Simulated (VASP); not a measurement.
# TaSiPd (TaSiPd in the AlB2 type) (P-6m2) in VASP: notebook

TaSiPd (TaSiPd in the AlB2 type) is run at these levels: PBE; tasks: single point, relaxation of cell and atoms.

Everything below comes from runs of VASP 6.6.1. Logs are shortened: lines on timing, memory, paths and dates and some standing lists are left out, and cuts for length are marked.

## Step 1: The cell of the first run

It takes space group P-6m2 (No. 187, hexagonal). The conventional cell has a = 4.257 Å, b = 4.257 Å, c = 2.924 Å, α = 90.00°, β = 90.00°, γ = 120.00°. Ta (site symmetry -6m2) has 6 Si at 2.86 Å and 6 Pd at 2.86 Å and 2 Ta at 2.92 Å within 3.8 Å. Si (site symmetry -6m2) has 3 Pd at 2.46 Å and 6 Ta at 2.86 Å and 2 Si at 2.92 Å within 3.2 Å. Within 3.2 Å of Pd (site symmetry -6m2) lie 3 Si at 2.46 Å and 6 Ta at 2.86 Å and 2 Pd at 2.92 Å.

## Step 2: Single point, PBE

File INCAR:

```
SYSTEM = TaSiPd
PREC = Accurate
ENCUT = 520
EDIFF = 1E-6
ISMEAR = 1
SIGMA = 0.2
LREAL = .FALSE.
LASPH = .TRUE.
NELM = 80
ALGO = Normal
ISIF = 2
LWAVE = .FALSE.
LCHARG = .TRUE.
GGA = PE
LELF = .TRUE.
LVHAR = .TRUE.
NBANDS = 20
```

File KPOINTS:

```
Automatic mesh
0
G
  9 9 10
  0 0 0
```

File POSCAR:

```
TaSiPd
1.0
    4.2570391733      0.0000000000      0.0000000000
   -2.1285195866      3.6867040690      0.0000000000
    0.0000000000      0.0000000000      2.9236210333
Ta Si Pd
1 1 1
Direct
    0.0000000000      0.0000000000      0.0000000000
    0.3333333333      0.6666666667      0.5000000000
    0.6666666667      0.3333333333      0.5000000000
```

Potentials or basis: VASP PAW PBE potentials, release 64 (Ta_pv, Si, Pd).

Command:

```bash
> cat potpaw_PBE.64/Ta_pv/POTCAR potpaw_PBE.64/Si/POTCAR potpaw_PBE.64/Pd/POTCAR > POTCAR
> mpirun -np 1 vasp_std > vasp.out
```

OUTCAR:

```text
SYSTEM = TaSiPd
   PREC = Accurate
   ENCUT = 520
   EDIFF = 1E-6
   ISMEAR = 1
   LREAL = .FALSE.
   LASPH = .TRUE.
   NELM = 80
   ISIF = 2
   GGA = PE

 ion  position               nearest neighbor table
   1  0.000  0.000  0.000-   2 2.86   3 2.86   2 2.86   3 2.86   2 2.86   2 2.86   3 2.86   3 2.86
                             3 2.86   3 2.86   2 2.86   2 2.86
   2  0.333  0.667  0.500-   3 2.46   3 2.46   3 2.46   1 2.86   1 2.86   1 2.86   1 2.86   1 2.86
                             1 2.86
   3  0.667  0.333  0.500-   2 2.46   2 2.46   2 2.46   1 2.86   1 2.86   1 2.86   1 2.86   1 2.86
                             1 2.86

  LATTYP: Found a hexagonal cell.
 ALAT       =     4.2570391733
 C/A-ratio  =     0.6867733451

  Lattice vectors:

 A1 = (   4.2570391733,   0.0000000000,   0.0000000000)
 A2 = (  -2.1285195866,   3.6867040690,   0.0000000000)
 A3 = (   0.0000000000,   0.0000000000,   2.9236210333)

Analysis of symmetry for initial positions (statically):
=====================================================================
 Subroutine PRICEL returns:
 Original cell was already a primitive cell.

 Routine SETGRP: Setting up the symmetry group for a
 hexagonal supercell.

 Subroutine GETGRP returns: Found 12 space group operations
 (whereof 12 operations were pure point group operations)
 out of a pool of 24 trial point group operations.

The static configuration has the point symmetry D_3h.

Analysis of symmetry for dynamics (positions and initial velocities):
=====================================================================
 Subroutine PRICEL returns:
 Original cell was already a primitive cell.

 Routine SETGRP: Setting up the symmetry group for a
 hexagonal supercell.

 Subroutine GETGRP returns: Found 12 space group operations
 (whereof 12 operations were pure point group operations)
 out of a pool of 24 trial point group operations.

The dynamic configuration has the point symmetry D_3h.

 Subroutine INISYM returns: Found 12 space group operations
 (whereof 12 operations are pure point group operations),
 and found     1 'primitive' translations

----------------------------------------------------------------------------------------

                                     Primitive cell

  volume of cell :      45.8846

  direct lattice vectors                    reciprocal lattice vectors
     4.257039173  0.000000000  0.000000000     0.234905050  0.135622494  0.000000000
    -2.128519587  3.686704069  0.000000000     0.000000000  0.271244988  0.000000000
     0.000000000  0.000000000  2.923621033     0.000000000  0.000000000  0.342041595

  length of vectors
[... 81 lines left out ...]
   LASPH  =      T    aspherical Exc in radial PAW
   ENCUT  =  520.0 eV  38.22 Ry    6.18 a.u.   7.92  7.92  5.44*2*pi/ulx,y,z
   NELM   =     80;   NELMIN=  2; NELMDL= -5     # of ELM steps
   EDIFF  = 0.1E-05   stopping-criterion for ELM
   LREAL  =      F    real-space projection
   EDIFFG = 0.1E-04   stopping-criterion for IOM
   NSW    =      0    number of steps for IOM
   IBRION =     -1    ionic relax: 0-MD 1-quasi-New 2-CG
   NFREE  =      0    steps in history (QN), initial steepest desc. (CG)
   ISIF   =      2    stress and relaxation
   ISYM   =      2    0-nonsym 1-usesym 2-fastsym
   POTIM  = 0.5000    time-step for ionic-motion
   TEBEG  =    0.0;   TEEND  =   0.0 temperature during run
   PSTRESS=    0.0 pullay stress
   NELECT =      25.0000    total number of electrons
   NUPDOWN=      -1.0000    fix difference up-down
   EMIN   =  10.00;   EMAX   =-10.00  energy-range for DOS
   EFERMI =   0.00;   METHOD = LEGACY
   ISMEAR =     1;   SIGMA  =   0.20  broadening in eV -4-tet -1-fermi 0-gaus
   EFERMI_NEDOS =   21; number of points for ismear=-14 and -15
   IALGO  =     38    algorithm
   IMIX   =      4    mixing-type and parameters
     AMIX     =   0.40;   BMIX     =  1.00
     AMIX_MAG =   1.60;   BMIX_MAG =  1.00
  volume/ion in A,a.u.               =      15.29       103.21
  Fermi-wavevector in a.u.,A,eV,Ry     =   1.337106  2.526764 24.325209  1.787852
  Thomas-Fermi vector in A             =   2.465681
   LORBIT       =      0    0 simple, 1 ext, 2 COOP (PROOUT), +10 PAW based schemes
   GGA     = PE    functional components
   LHFCALC =     F    Hartree Fock is set to
   AEXX    =    0.0000 exact exchange contribution
   IVDW    =     0    specifies the selected vdW correction
   LEPSILON=     F    determine dielectric tensor
   LRPA    =     F    only Hartree local field effects (RPA)
 non-spin polarized calculation
 Methfessel and Paxton  Order N= 1 SIGMA  =   0.20
  energy-cutoff  :      520.00
  volume of cell :       45.88
 maximum number of plane-waves:      1265
 NGX is ok and might be reduce to    32
   NGX = 15   NGY = 15   NGZ = 11

 number of electron      25.0000005 magnetization

 Free energy of the ion-electron system (eV)
  ---------------------------------------------------
  ext. energy  EPLUGINS =         0.00000000
  ---------------------------------------------------
  free energy    TOTEN  =       -23.79368256 eV

  energy without entropy =      -23.79138819  energy(sigma->0) =      -23.79291777

 E-fermi :   9.4168     XC(G=0): -12.5045

 val. band max:        9.4057558274   @ k =   0.3333   0.1111   0.2000
 cond. band min:       9.4420090036   @ k =   0.3333   0.1111   0.0000
 fundamental gap:      0.0362531762
 Fermi energy:         9.4167583453

 k-point     1 :       0.0000    0.0000    0.0000
  band No.  band energies     occupation
      1     -25.6967      2.00000
      2     -25.6967      2.00000
      3     -25.1824      2.00000
      4      -2.2205      2.00000
      5       3.5345      2.00000
      6       3.5345      2.00000
[... 541 lines left out ...]
     19      17.4000      0.00000
     20      18.9244      0.00000

 [... further k-points ...]
[... 5 lines left out ...]
  --------------------------------------------------------------------------------------
  -------------------------------------------------------------------------------------
  Total        0.0114555      0.0114555     -0.0121023      0.0000000     -0.0000000      0.0000000
  in kB        0.3999963      0.3999963     -0.4225810      0.0000000     -0.0000000      0.0000000
  external PRESSURE =       0.1258039 kB  Pullay stress =       0.0000000 kB

 VOLUME and BASIS-vectors are now :
 -----------------------------------------------------------------------------
  energy-cutoff  :      520.00
  volume of cell :       45.88
      direct lattice vectors                 reciprocal lattice vectors
     4.257039173  0.000000000  0.000000000     0.234905050  0.135622494  0.000000000
    -2.128519587  3.686704069  0.000000000     0.000000000  0.271244988  0.000000000
     0.000000000  0.000000000  2.923621033     0.000000000  0.000000000  0.342041595

 POSITION                                       TOTAL-FORCE (eV/Angst)
 -----------------------------------------------------------------------------------
      0.00000      0.00000      0.00000         0.000000      0.000000      0.000000
     -0.00000      2.45780      1.46181        -0.000000      0.000000      0.000000
      2.12852      1.22890      1.46181         0.000000      0.000000      0.000000
 -----------------------------------------------------------------------------------
    total drift:                                0.000000     -0.000000      0.000000

  FREE ENERGIE OF THE ION-ELECTRON SYSTEM (eV)
  ---------------------------------------------------
  free  energy   TOTEN  =       -23.7936825570 eV

  energy  without entropy=      -23.7913881940  energy(sigma->0) =      -23.79291777
```

OSZICAR:

```text
N       E                     dE             d eps       ncg     rms          rms(c)
DAV:   1     0.156667369171E+03    0.15667E+03   -0.12545E+04  2880   0.118E+03
DAV:   2    -0.201816598778E+02   -0.17685E+03   -0.17180E+03  3204   0.308E+02
DAV:   3    -0.252365863101E+02   -0.50549E+01   -0.49976E+01  3560   0.496E+01
DAV:   4    -0.252807850423E+02   -0.44199E-01   -0.44164E-01  3236   0.476E+00
DAV:   5    -0.252813843084E+02   -0.59927E-03   -0.59925E-03  3424   0.567E-01    0.168E+01
DAV:   6    -0.239772343310E+02    0.13041E+01   -0.35119E+00  3316   0.160E+01    0.708E+00
DAV:   7    -0.238648243633E+02    0.11241E+00   -0.74987E-01  3232   0.696E+00    0.334E+00
DAV:   8    -0.238031718499E+02    0.61653E-01   -0.33006E-01  3168   0.447E+00    0.165E+00
DAV:   9    -0.237941141275E+02    0.90577E-02   -0.19433E-02  3128   0.104E+00    0.359E-01
DAV:  10    -0.237937040682E+02    0.41006E-03   -0.18377E-03  3284   0.263E-01    0.129E-01
DAV:  11    -0.237936891008E+02    0.14967E-04   -0.27358E-04  3308   0.122E-01    0.422E-02
DAV:  12    -0.237936830393E+02    0.60615E-05   -0.36795E-05  3216   0.457E-02    0.146E-02
DAV:  13    -0.237936825570E+02    0.48224E-06   -0.14830E-06  2000   0.925E-03
   1 F= -.23793683E+02 E0= -.23792918E+02  d E =-.229436E-02
```

stdout:

```text
POSCAR found type information on POSCAR TaSiPd
 POSCAR found :  3 types and       3 ions
 scaLAPACK will be used
 LDA part: xc-table for (Slater+PW92), standard interpolation
 POSCAR, INCAR and KPOINTS ok, starting setup
 FFT: planning ... GRIDC
 FFT: planning ... GRID_SOFT
 FFT: planning ... GRID
 WAVECAR not read
 entering main loop
```

Wall time 21 s (1 thread of Intel Xeon 6975P-C (Granite Rapids), shared host); peak memory 0.21 GiB.

What came out:

```yaml
Free_energy: -23.7937 eV
Pressure: 0.0 GPa
```

Stress tensor (GPa, compression positive):
```
 0.04  0.00  0.00
 0.00  0.04  0.00
 0.00  0.00 -0.04
```

Levels at points of the mesh, in eV from the Fermi level:
```tsv
k point	band 11	band 12	band 13	band 14	band 15	band 16
(0.00, 0.00, 0.00)	-2.34	-2.34	1.87	2.49	2.49	3.66
(0.00, 0.00, 0.50)	-0.33	-0.33	1.05	1.05	2.58	2.58
```

Caveat: spin-orbit coupling is left out, which moves the levels of the heavy elements.

## Step 3: Relaxation of cell and atoms, PBE

File INCAR:

```
SYSTEM = TaSiPd
PREC = Accurate ; ENCUT = 600
EDIFF = 1E-6 ; ISMEAR = 1
SIGMA = 0.2 ; LREAL = .FALSE.
LASPH = .TRUE. ; NELM = 100
ALGO = Fast ; ISIF = 3
LWAVE = .FALSE. ; LCHARG = .FALSE.
GGA = PE ; IBRION = 2
NSW = 80 ; EDIFFG = -0.001
```

KPOINTS is that of step 2.

File POSCAR:

```
TaSiPd
1.0
    4.2572262617      0.0000000000      0.0000000000
   -2.1286131308      3.6868660923      0.0000000000
    0.0000000000      0.0000000000      2.9238048843
Ta Si Pd
1 1 1
Direct
    0.0000000000      0.0000000000      0.0000000000
    0.3333333333      0.6666666667      0.5000000000
    0.6666666667      0.3333333333      0.5000000000
```

Potentials or basis: VASP PAW PBE potentials, release 64 (Ta_pv, Si, Pd).

Command:

```bash
> cat potpaw_PBE.64/Ta_pv/POTCAR potpaw_PBE.64/Si/POTCAR potpaw_PBE.64/Pd/POTCAR > POTCAR
> mpirun -np 1 vasp_std > vasp.out
```

It took 96 s on 1 thread of Intel Xeon 6975P-C (Granite Rapids), shared host; peak memory 0.24 GiB.

The run converged. Its results:

```
Free energy                            : -23.7941 eV
Relaxed volume                         : 15.30 Å³/atom
Relaxed cell                           : a = 4.258 Å, b = 4.258 Å, c = 2.923 Å, α = 90.00°, β = 90.00°, γ = 120.00°
Space group after relaxing (to 0.05 Å) : P-6m2 (No. 187)
Energy gained by relaxing              : 0.0 meV/atom
Ionic steps                            : 13
Pressure after relaxing                : 0.0 GPa
```

Final structure:
```xyz
3
Lattice="4.2578 0.0000 0.0000 -2.1289 3.6874 0.0000 0.0000 0.0000 2.9226" Properties=species:S:1:pos:R:3 pbc="T T T"
Ta    0.0000    0.0000    0.0000
Si    0.0000    2.4583    1.4613
Pd    2.1289    1.2291    1.4613
```

Levels at points of the mesh, in eV from the Fermi level:
| k point | band 11 | band 12 | band 13 | band 14 | band 15 | band 16 |
| --- | --- | --- | --- | --- | --- | --- |
| (0.00, 0.00, 0.00) | -2.34 | -2.34 | 1.86 | 2.50 | 2.50 | 3.66 |
| (0.00, 0.00, 0.50) | -0.33 | -0.33 | 1.05 | 1.05 | 2.58 | 2.58 |

Caveat: spin-orbit coupling is left out, which moves the levels of the heavy elements.
